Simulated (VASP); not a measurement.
Method: optB86b-vdW, VASP's PBE PAW potentials (set 64) (plane waves; VASP). For the first row: Numerical set-up: 520 eV cut-off, 6×6×3 Γ-centred mesh, Gaussian smearing of 0.050 eV, potentials Mg Sb.

| system | energy (eV/atom) |
|---|---|
| Mg3Sb2 (a-la2o3) | -1.3554 |
| Mg (hcp) | -0.0844 |
| Sb (a7) | -2.2935 |

The references are the elements' solids at the same level; no temperature or zero-point terms are added.  Spin-orbit coupling is left out.

Q: What is the formation energy per atom of Mg₃Sb₂?

A: The references average (3×(-0.0844) + 2×(-2.2935))/5 = -0.9680 eV, so the formation energy is -1.3554 − (-0.9680) = -0.387 eV/atom.
